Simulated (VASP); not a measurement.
```
CELL_PARAMETERS angstrom
     -2.69280     2.69280     2.69280
      2.69280    -2.69280     2.69280
      2.69280     2.69280    -2.69280
ATOMIC_POSITIONS crystal
  K  0.00000 0.00000 0.00000
```

The base run (VASP): PBE GGA, plane waves, VASP's PBE PAW potentials (set 64). Numerical set-up: 400 eV cut-off, 9×9×9 Γ-centred mesh, first-order Methfessel-Paxton smearing of 0.10 eV, potentials K_sv.

The k-point spacing is varied; ΔE counts from the most expensive setting. KSPACING = 0.2 gives the same 9×9×9 mesh as the base run, so their agreement doesn't show that this mesh is converged; no denser one was run. The base run took about 7 core-seconds. Costs are core time on shared hosts, one run each; read them as rough ratios.

Pressures at a finite cut-off, here 400 eV, hold a Pulay part, which wasn't tested here.

```csv
setting,cost over the base run,electronic steps,ΔE (meV/atom),pressure (GPa)
"KGAMMA = .TRUE., KSPACING = 0.6, KPOINTS file removed",about 1/3,11,-84.1,-0.30
"KGAMMA = .TRUE., KSPACING = 0.5, KPOINTS file removed",within a factor of 2,11,72.4,-0.11
"KGAMMA = .FALSE., KSPACING = 0.35, KPOINTS file removed",within a factor of 2,11,5.8,-0.19
"KGAMMA = .TRUE., KSPACING = 0.3, KPOINTS file removed",within a factor of 2,10,24.6,-0.16
"KGAMMA = .TRUE., KSPACING = 0.2, KPOINTS file removed",within a factor of 2,10,0.0,-0.19
base run,reference,10,0.0,-0.19
```

Left out are runs that failed, have no time on record or changed the cell.

The compound is K in the bcc structure. The cell was not relaxed at this level.
